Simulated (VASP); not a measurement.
These are PBEsol GGA, VASP's PBE PAW potentials (set 64) (plane waves; VASP 6.6.1) values and carry that method's errors.

Gaps are without spin-orbit coupling.

```yaml
volume_per_atom: 24.87 Å³/atom
band gap (over mesh and band path): 1.06 eV
smallest direct gap (over mesh and band path): 1.06 eV
```

Problem. Which relaxed crystal gives these values?
(A) CsCl, Pm-3m (221)
(B) C, Fd-3m (227)
(C) CsSnI3, P4/mbm (127)
(D) GaSe, R3m (160)

Solution. D, GaSe, R3m (160)
